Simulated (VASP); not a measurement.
Here is the system:

```
Ir16N
1.0
    5.47559     0.00000     0.00000
    0.00000     5.47559     0.00000
    0.00000     0.00000    19.92379
Ir N
16 1
Cartesian
  1.36890   1.36890   7.05802
  4.10670   1.36890   7.05802
  1.36890   4.10670   7.05802
  4.10670   4.10670   7.05802
  0.00000   0.00000   8.99394
  2.73780   0.00000   8.99394
  0.00000   2.73780   8.99394
  2.73780   2.73780   8.99394
  1.36890   1.36890  10.92985
  4.10670   1.36890  10.92985
  1.36890   4.10670  10.92985
  4.10670   4.10670  10.92985
  0.00000   0.00000  12.86577
  2.73780   0.00000  12.86577
  0.00000   2.73780  12.86577
  2.73780   2.73780  12.86577
  1.36890   1.36890  14.14830
```

Level of theory: PBE GGA, VASP's PBE PAW potentials (set 64) (plane waves; VASP). Numerical set-up: PREC = Normal, EDIFF = 1E-5, 400 eV cut-off, 5×5×1 Γ-centred mesh, first-order Methfessel-Paxton smearing of 0.10 eV, potentials Ir N.

At this cut-off the stress carries a Pulay error, which pulls relaxed volumes low.

Q: The ions are relaxed. Give the cell that the relaxation ends in.

A: 
```
Ir16N
1.0
    5.47559     0.00000     0.00000
    0.00000     5.47559     0.00000
    0.00000     0.00000    19.92379
Ir N
16 1
Direct
  0.25000   0.25000   0.35932
  0.75000   0.25000   0.35854
  0.25000   0.75000   0.35854
  0.75000   0.75000   0.35880
  0.99911   0.99911   0.45167
  0.50089   0.99911   0.45167
  0.99911   0.50089   0.45167
  0.50089   0.50089   0.45167
  0.25000   0.25000   0.54620
  0.75000   0.25000   0.54922
  0.25000   0.75000   0.54922
  0.75000   0.75000   0.55161
  0.00135   0.00135   0.64606
  0.49865   0.00135   0.64606
  0.00135   0.49865   0.64606
  0.49865   0.49865   0.64606
  0.25000   0.25000   0.68774
```

Q: How much energy does the relaxation gain?

A: The energy (σ→0) changes by -55.2 meV/atom, in 11 ionic steps.

```csv
step,E(σ→0) (eV),max force (eV/Å),pressure (GPa),volume (Å³)
1,-138.3465,3.204,-5.73,597.36
2,-138.9752,1.825,-4.67,597.36
3,-139.0325,1.122,-4.04,597.36
4,-139.1964,0.575,-3.75,597.36
5,-139.2559,0.398,-3.32,597.36
6,-139.2804,0.179,-3.09,597.36
7,-139.2803,0.178,-3.09,597.36
8,-139.2840,0.054,-2.94,597.36
9,-139.2841,0.040,-2.96,597.36
10,-139.2846,0.035,-2.91,597.36
11,-139.2846,0.027,-2.91,597.36
```

The cell is a thin slab with vacuum, built from Ir (fcc): (100) face, N adsorbed.
